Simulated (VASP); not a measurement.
# SiGeS4 (P1) in VASP: single point with PBEsol

Aim: the single point of SiGeS4 with PBEsol.

Everything below comes from runs of VASP 6.6.1. Logs are shortened: lines on timing, memory, paths and dates and some standing lists are left out, and cuts for length are marked.

### Step 1. The cell of the first run

The typed cell holds 6 atoms: a = 6.762 Å, b = 5.627 Å, c = 3.268 Å, α = 90.07°, β = 89.87°, γ = 89.50°.

### Step 2. Single point, PBEsol

Contents of INCAR:

```
SYSTEM = SiGeS4
PREC = Accurate
ENCUT = 500
EDIFF = 1E-6
ISMEAR = -1
SIGMA = 0.05
LREAL = .FALSE.
LASPH = .TRUE.
NELM = 120
ALGO = Normal
ISIF = 2
LWAVE = .FALSE.
LCHARG = .FALSE.
GGA = PS
NBANDS = 30
GGA_COMPAT = .FALSE.
```

Contents of KPOINTS:

```
Automatic mesh
0
G
  4 4 6
  0 0 0
```

Contents of POSCAR:

```
SiGeS4
1.0
    4.7925900841     -4.7698171321      0.0053626643
    4.0044111925      3.9535161181     -0.0034784584
    0.0018551445     -0.0048275580      3.2680826173
Si Ge S
1 1 4
Direct
    0.4234724290      0.5534544314      0.4967266504
    0.0818629645      0.0526339386     -0.0051377163
    0.6022173669      0.7000777258     -0.0036196619
    0.8860530065      0.1984798603      0.4956466806
    0.1386018727      0.7388922998      0.4963483078
    0.3751200757      0.2627222255     -0.0046266685
```

Potentials or basis: VASP PAW PBE potentials, release 64 (Si, Ge_d, S).

Started as:

```bash
$ cat potpaw_PBE.64/Si/POTCAR potpaw_PBE.64/Ge_d/POTCAR potpaw_PBE.64/S/POTCAR > POTCAR
$ mpirun -np 1 vasp_std > vasp.out
```

OUTCAR:

```text
SYSTEM = SiGeS4
   PREC = Accurate
   ENCUT = 500
   EDIFF = 1E-6
   ISMEAR = -1
   LREAL = .FALSE.
   LASPH = .TRUE.
   NELM = 120
   ISIF = 2
   GGA = PS

 ion  position               nearest neighbor table
   1  0.423  0.553  0.497-   5 2.18   3 2.20   3 2.20   6 2.34   6 2.34
   2  0.082  0.053  0.995-   4 2.25   4 2.25   6 2.32   5 2.43   5 2.44
   3  0.602  0.700  0.996-   1 2.20   1 2.20
   4  0.886  0.198  0.496-   2 2.25   2 2.25
   5  0.139  0.739  0.496-   1 2.18   2 2.43   2 2.44
   6  0.375  0.263  0.995-   2 2.32   1 2.34   1 2.34

  LATTYP: Found a triclinic cell.
 ALAT       =     6.5038412974
 B/A-ratio  =     2.0265290234
 C/A-ratio  =     0.5024856173
 COS(alpha) =     0.0000787766
 COS(beta)  =     0.5014023508
 COS(gamma) =     0.7427321979

  Lattice vectors:

 A1 = (  -4.0062663370,  -3.9486885601,  -3.2646041589)
 A2 = ( -12.8014124691,  -3.1372151041,   0.0015942525)
 A3 = (  -0.0018551445,   0.0048275580,  -3.2680826173)

Analysis of symmetry for initial positions (statically):
=====================================================================
 Subroutine PRICEL returns:
 Original cell was already a primitive cell.

 Routine SETGRP: Setting up the symmetry group for a
 triclinic supercell.

 Subroutine GETGRP returns: Found  1 space group operations
 (whereof  1 operations were pure point group operations)
 out of a pool of  2 trial point group operations.

The static configuration has the point symmetry C_1 .

Analysis of symmetry for dynamics (positions and initial velocities):
=====================================================================
 Subroutine PRICEL returns:
 Original cell was already a primitive cell.

 Routine SETGRP: Setting up the symmetry group for a
 triclinic supercell.

 Subroutine GETGRP returns: Found  1 space group operations
 (whereof  1 operations were pure point group operations)
 out of a pool of  2 trial point group operations.

The dynamic configuration has the point symmetry C_1 .

 Subroutine INISYM returns: Found  1 space group operations
 (whereof  1 operations are pure point group operations),
 and found     1 'primitive' translations

----------------------------------------------------------------------------------------

                                     Primitive cell

  volume of cell :     124.3435

  direct lattice vectors                    reciprocal lattice vectors
     4.792590084 -4.769817132  0.005362664     0.103908968 -0.105246815 -0.000214453
     4.004411193  3.953516118 -0.003478458     0.125363494  0.125962157  0.000114906
     0.001855144 -0.004827558  3.268082617    -0.000037073  0.000306772  0.305990291

  length of vectors
     6.761664288  5.627220521  3.268086709     0.147898653  0.177714614  0.305990447

  position of ions in fractional coordinates (direct lattice)
     0.423472429  0.553454431  0.496726650
     0.081862964  0.052633939  0.994862284
     0.602217367  0.700077726  0.996380338
     0.886053006  0.198479860  0.495646681
     0.138601873  0.738892300  0.496348308
     0.375120076  0.262722225  0.995373331

  ion indices of the primitive-cell ions
   primitive index   ion index
                 1           1
                 2           2
                 3           3
                 4           4
                 5           5
                 6           6

----------------------------------------------------------------------------------------

 KPOINTS: Automatic mesh

Automatic generation of k-mesh.
 Grid dimensions read from file:
 generate k-points for:    4    4    6

 Generating k-lattice:

  Cartesian coordinates                     Fractional coordinates (reciprocal lattice)
     0.025977242 -0.026311704 -0.000053613     0.250000000  0.000000000  0.000000000
     0.031340874  0.031490539  0.000028726     0.000000000  0.250000000  0.000000000
    -0.000006179  0.000051129  0.050998382     0.000000000  0.000000000  0.166666667

  Length of vectors
     0.036974663  0.044428654  0.050998408

  Shift w.r.t. Gamma in fractional coordinates (k-lattice)
     0.000000000  0.000000000  0.000000000

 Subroutine IBZKPT returns following result:
 ===========================================

 Found     52 irreducible k-points:

 Following reciprocal coordinates:
            Coordinates               Weight
  0.000000  0.000000  0.000000      1.000000
  0.250000 -0.000000  0.000000      2.000000
  0.500000 -0.000000  0.000000      1.000000
 -0.000000  0.250000 -0.000000      2.000000
  0.250000  0.250000 -0.000000      2.000000
  0.500000  0.250000  0.000000      2.000000
[... 16 lines left out ...]
  0.000000 -0.250000  0.166667      2.000000
  0.250000 -0.250000  0.166667      2.000000
 [... further k-points ...]
   k-points           NKPTS =     52   k-points in BZ     NKDIM =     52   number of bands    NBANDS=     30
   number of dos      NEDOS =    301   number of ions     NIONS =      6
   total plane-waves  NPLWV =  50400
   dimension x,y,z NGX =    50 NGY =   42 NGZ =   24
   dimension x,y,z NGXF=   100 NGYF=   84 NGZF=   48
   ions per type =               1   1   4
   NGX,Y,Z   is equivalent  to a cutoff of  12.29, 12.41, 12.21 a.u.
   NGXF,Y,Z  is equivalent  to a cutoff of  24.59, 24.82, 24.42 a.u.
 SYSTEM =  SiGeS4
   PREC   = accura    normal or accurate (medium, high low for compatibility)
   ISTART =      0    job   : 0-new  1-cont  2-samecut
   ICHARG =      2    charge: 1-file 2-atom 10-const
   ISPIN  =      1    spin polarized calculation?
   LNONCOLLINEAR =      F non collinear calculations
   LSORBIT =      F    spin-orbit coupling
   LASPH  =      T    aspherical Exc in radial PAW
   ENCUT  =  500.0 eV  36.75 Ry    6.06 a.u.  12.33 10.26  5.96*2*pi/ulx,y,z
   NELM   =    120;   NELMIN=  2; NELMDL= -5     # of ELM steps
   EDIFF  = 0.1E-05   stopping-criterion for ELM
   LREAL  =      F    real-space projection
   EDIFFG = 0.1E-04   stopping-criterion for IOM
   NSW    =      0    number of steps for IOM
   IBRION =     -1    ionic relax: 0-MD 1-quasi-New 2-CG
   NFREE  =      0    steps in history (QN), initial steepest desc. (CG)
   ISIF   =      2    stress and relaxation
   ISYM   =      2    0-nonsym 1-usesym 2-fastsym
   POTIM  = 0.5000    time-step for ionic-motion
   TEBEG  =    0.0;   TEEND  =   0.0 temperature during run
   PSTRESS=    0.0 pullay stress
   NELECT =      42.0000    total number of electrons
   NUPDOWN=      -1.0000    fix difference up-down
   EMIN   =  10.00;   EMAX   =-10.00  energy-range for DOS
   EFERMI =   0.00;   METHOD = LEGACY
   ISMEAR =    -1;   SIGMA  =   0.05  broadening in eV -4-tet -1-fermi 0-gaus
   EFERMI_NEDOS =   21; number of points for ismear=-14 and -15
   IALGO  =     38    algorithm
   IMIX   =      4    mixing-type and parameters
     AMIX     =   0.40;   BMIX     =  1.00
     AMIX_MAG =   1.60;   BMIX_MAG =  1.00
  volume/ion in A,a.u.               =      20.72       139.85
  Fermi-wavevector in a.u.,A,eV,Ry     =   1.140119  2.154513 17.685831  1.299872
  Thomas-Fermi vector in A             =   2.276822
   LORBIT       =      0    0 simple, 1 ext, 2 COOP (PROOUT), +10 PAW based schemes
   GGA     = PS    functional components
   LHFCALC =     F    Hartree Fock is set to
   AEXX    =    0.0000 exact exchange contribution
   IVDW    =     0    specifies the selected vdW correction
   LEPSILON=     F    determine dielectric tensor
   LRPA    =     F    only Hartree local field effects (RPA)
 non-spin polarized calculation
  energy-cutoff  :      500.00
  volume of cell :      124.34
 maximum number of plane-waves:      3178
 NGX is ok and might be reduce to    50
   NGX = 25   NGY = 21   NGZ = 11

 number of electron      42.0000004 magnetization

 Free energy of the ion-electron system (eV)
  ---------------------------------------------------
  ext. energy  EPLUGINS =         0.00000000
  ---------------------------------------------------
  free energy    TOTEN  =       -30.20871310 eV

  energy without entropy =      -30.20870913  energy(sigma->0) =      -30.20871112

 E-fermi :   4.4341     XC(G=0):  -9.6156

 val. band max:        3.9096200672   @ k =   0.5000  -0.0000   0.0000
 cond. band min:       4.9201040643   @ k =   0.2500   0.2500   0.5000
 fundamental gap:      1.0104839971
 Fermi energy:         4.4341421825

 k-point     1 :       0.0000    0.0000    0.0000
  band No.  band energies     occupation
      1     -20.7163      2.00000
      2     -20.6645      2.00000
      3     -20.6535      2.00000
      4     -20.6378      2.00000
      5     -20.6257      2.00000
      6     -11.1441      2.00000
[... 22 lines left out ...]
     29      10.9994      0.00000
     30      11.2476      0.00000

 k-point     2 :       0.2500   -0.0000    0.0000
  band No.  band energies     occupation
      1     -20.7163      2.00000
      2     -20.6645      2.00000
      3     -20.6535      2.00000
      4     -20.6378      2.00000
      5     -20.6257      2.00000
      6     -11.0967      2.00000
[... 22 lines left out ...]
     29      10.8661      0.00000
     30      11.3651      0.00000

 k-point     3 :       0.5000   -0.0000    0.0000
  band No.  band energies     occupation
      1     -20.7164      2.00000
      2     -20.6645      2.00000
      3     -20.6535      2.00000
      4     -20.6378      2.00000
      5     -20.6257      2.00000
      6     -11.0421      2.00000
[... 22 lines left out ...]
     29      11.1733      0.00000
     30      11.4767      0.00000

 k-point     4 :      -0.0000    0.2500   -0.0000
  band No.  band energies     occupation
      1     -20.7164      2.00000
      2     -20.6644      2.00000
      3     -20.6535      2.00000
      4     -20.6378      2.00000
      5     -20.6257      2.00000
      6     -10.9714      2.00000
[... 22 lines left out ...]
     29      10.5827      0.00000
     30      10.7440      0.00000

 k-point     5 :       0.2500    0.2500   -0.0000
  band No.  band energies     occupation
      1     -20.7164      2.00000
      2     -20.6644      2.00000
      3     -20.6535      2.00000
      4     -20.6378      2.00000
      5     -20.6257      2.00000
      6     -10.9315      2.00000
[... 22 lines left out ...]
     29      10.6658      0.00000
     30      10.8873      0.00000
[... 526 lines left out ...]
     29      10.4946      0.00000
     30      11.3140      0.00000

 k-point    22 :      -0.2500    0.5000    0.1667
  band No.  band energies     occupation
      1     -20.7096      2.00000
      2     -20.6640      2.00000
      3     -20.6591      2.00000
      4     -20.6451      2.00000
      5     -20.6182      2.00000
      6     -10.2986      2.00000
[... 22 lines left out ...]
     29      10.4895      0.00000
     30      11.3173      0.00000

 k-point    23 :       0.0000   -0.2500    0.1667
  band No.  band energies     occupation
      1     -20.7096      2.00000
      2     -20.6640      2.00000
      3     -20.6591      2.00000
      4     -20.6451      2.00000
      5     -20.6182      2.00000
      6     -10.6793      2.00000
[... 22 lines left out ...]
     29      10.5656      0.00000
     30      11.2300      0.00000

 k-point    24 :       0.2500   -0.2500    0.1667
  band No.  band energies     occupation
      1     -20.7096      2.00000
      2     -20.6640      2.00000
      3     -20.6591      2.00000
      4     -20.6451      2.00000
      5     -20.6182      2.00000
      6     -10.6378      2.00000
[... 22 lines left out ...]
     29      10.6618      0.00000
     30      11.1749      0.00000

 [... further k-points ...]

------------------------ aborting loop because EDIFF is reached ----------------------------------------

  FORCE on cell =-STRESS in cart. coord.  units (eV):
  Direction    XX          YY          ZZ          XY          YZ          ZX
  --------------------------------------------------------------------------------------
  -------------------------------------------------------------------------------------
  Total       -0.0996416     -0.1203575     -0.0900611      0.0300675     -0.0083431     -0.0056116
  in kB       -1.2838920     -1.5508185     -1.1604460      0.3874221     -0.1075021     -0.0723064
  external PRESSURE =      -1.3317188 kB  Pullay stress =       0.0000000 kB

 VOLUME and BASIS-vectors are now :
 -----------------------------------------------------------------------------
  energy-cutoff  :      500.00
  volume of cell :      124.34
      direct lattice vectors                 reciprocal lattice vectors
     4.792590084 -4.769817132  0.005362664     0.103908968 -0.105246815 -0.000214453
     4.004411193  3.953516118 -0.003478458     0.125363494  0.125962157  0.000114906
     0.001855144 -0.004827558  3.268082617    -0.000037073  0.000306772  0.305990291

 POSITION                                       TOTAL-FORCE (eV/Angst)
 -----------------------------------------------------------------------------------
      4.24671      0.16581      1.62369         0.017614      0.017316      0.001546
      0.60495     -0.18719      3.25155         0.017076      0.043483     -0.002881
      5.69143     -0.10951      3.25705        -0.013696     -0.006749     -0.000961
      5.04220     -3.44401      1.62388         0.001267     -0.036379     -0.001314
      3.62401      2.25772      1.62028         0.000729     -0.018800      0.002657
      2.85169     -0.75538      3.25406        -0.022989      0.001129      0.000954
 -----------------------------------------------------------------------------------
    total drift:                                0.001035     -0.000059     -0.000373

  FREE ENERGIE OF THE ION-ELECTRON SYSTEM (eV)
  ---------------------------------------------------
  free  energy   TOTEN  =       -30.2087131028 eV

  energy  without entropy=      -30.2087091276  energy(sigma->0) =      -30.20871112
```

Wall time 5 min (1 thread of Intel Xeon 8259CL, shared host); peak memory 0.32 GiB.

What came out:

- Free energy: -30.2087 eV
- Pressure: -0.1 GPa
- Largest force: 0.047 eV/Å
- Band gap on the k mesh: 1.01 eV (least direct gap 1.45 eV)

Forces on the atoms (eV/Å):
```
Si   0.018  0.017  0.002
Ge   0.017  0.043 -0.003
S   -0.014 -0.007 -0.001
S    0.001 -0.036 -0.001
S    0.001 -0.019  0.003
S   -0.023  0.001  0.001
```

Levels at points of the mesh, in eV from the valence-band top:
```
           k point  band 19  band 20  band 21  band 22  band 23  band 24
(0.00, 0.00, 0.00)    -0.53    -0.17    -0.05     1.65     2.36     3.63
(0.50, 0.00, 0.00)    -1.00    -0.49     0.00     2.21     2.43     4.24
(0.00, 0.50, 0.00)    -0.59    -0.57    -0.10     1.71     2.20     3.86
(0.50, 0.50, 0.00)    -0.81    -0.64    -0.16     1.97     2.20     4.25
(0.00, 0.00, 0.50)    -1.45    -0.91    -0.55     1.05     1.59     4.39
(0.50, 0.00, 0.50)    -1.31    -1.03    -0.71     1.40     1.93     3.43
(0.00, 0.50, 0.50)    -1.08    -0.52    -0.34     1.58     2.26     3.78
(0.50, 0.50, 0.50)    -1.23    -0.53    -0.39     1.26     1.85     3.48
```

Caveat: the PAW data sets were made with another functional, which shifts forces and pressure a little. A k mesh can miss the band edges.
